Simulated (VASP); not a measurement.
VASP runs on CsPbBr$_{3}$ (space group Pnma) share one base input (PBE GGA, plane waves, VASP's PBE PAW potentials (set 64)) and change the settings named in each case.

INCAR:
```
! general
SYSTEM  = CsPbBr3
PREC    = Accurate
ENCUT   = 300   ! plane-wave cut-off (eV)
LREAL   = Auto   ! projection in real space or not
LASPH   = .TRUE.

! electronic loop
EDIFF   = 1E-6   ! SCF stop (eV)
NELM    = 100
ALGO    = Normal
LMAXMIX = 4

! smearing
ISMEAR  = 0   ! Gaussian
SIGMA   = 0.02

! functional
GGA     = PE

! ions
ISIF    = 2

! output
LWAVE   = .FALSE.
LCHARG  = .FALSE.
```

### POSCAR
```
CsPbBr3
23.4204580
  0.3558344162   0.0000000000   0.0000000000
  0.0000000000   0.5000000000   0.0000000000
  0.0000000000   0.0000000000   0.3409858595
Cs Pb Br
4 4 12
direct
  0.4398400000   0.2500000000   0.5194500000
  0.5601600000   0.7500000000   0.4805500000
  0.0601600000   0.7500000000   0.0194500000
  0.9398400000   0.2500000000   0.9805500000
  0.0000000000   0.5000000000   0.5000000000
  0.5000000000   0.5000000000   0.0000000000
  0.5000000000   0.0000000000   0.0000000000
  0.0000000000   0.0000000000   0.5000000000
  0.9937400000   0.7500000000   0.5596700000
  0.0062600000   0.2500000000   0.4403300000
  0.5062600000   0.2500000000   0.0596700000
  0.4937400000   0.7500000000   0.9403300000
  0.2010200000   0.0317000000   0.8027900000
  0.7989800000   0.9683000000   0.1972100000
  0.2989800000   0.9683000000   0.3027900000
  0.7010200000   0.0317000000   0.6972100000
  0.7010200000   0.4683000000   0.6972100000
  0.2989800000   0.5317000000   0.3027900000
  0.7989800000   0.5317000000   0.1972100000
  0.2010200000   0.4683000000   0.8027900000
```

### KPOINTS
```
Automatic mesh
0
Gamma
2 1 2
0 0 0
```

POTCAR, in this order: Cs_sv Pb_d Br (PBE.64 set). Program: vasp_std.

| change | E(σ→0) (eV/atom) | pressure (GPa) | largest force (eV/Å) | gap on the mesh (eV) |
|---|---|---|---|---|
| base run | -3.1413 | 1.98 | 0.268 | 1.86 |
| KPOINTS 2×1×2 Γ-centred mesh shifted by (0, 0, 0.5) | -3.1473 | 1.87 | 0.272 | 2.44 |
| GGA = RP, IVDW = 12 | -3.9276 | -3.30 | 0.253 | 1.96 |
| ENCUT = 120 | 4.3792 | -213.17 | 0.169 | 1.95 |
| GGA_COMPAT = .FALSE., LNONCOLLINEAR = .TRUE., LSORBIT = .TRUE., MAGMOM = 0.0 0.0 0.0 0.0 0.0 0.0 0.0 0.0 0.0 0.0 0.0 0.0 0.0 0.0 0.0 0.0 0.0 0.0 0.0 0.0 0.0 0.0 0.0 0.0 0.0 0.0 0.0 0.0 0.0 0.0 0.0 0.0 0.0 0.0 0.0 0.0 0.0 0.0 0.0 0.0 0.0 0.0 0.0 0.0 0.0 0.0 0.0 0.0 0.0 0.0 0.0 0.0 0.0 0.0 0.0 0.0 0.0 0.0 0.0 0.0, program vasp_ncl | -3.2604 | 1.95 | 0.271 | 0.90 |
| EDIFF = 1E-01 | -3.1408 | 1.70 | 0.248 | 1.87 |
| ISYM = 0 | -3.1413 | 1.98 | 0.268 | 1.86 |
 Energies of different potentials or functionals have different zeros.  Unless said otherwise, spin-orbit coupling is left out, though it shifts the bands of the heavy elements here.

Left out are runs that ran out of time, are held back, or changed the cell or the kind of run, fixed moments of cells without a moment, rows past the twelfth, gaps on odd meshes, pressures of charged cells and columns that move by less than the noise.

The structure comes from a computed database's CsPbBr3 entry; how it stands against other phases isn't given here. The cell was not relaxed at this level, forces remain on its atoms, its lattice was scaled by up to 2.5 %.
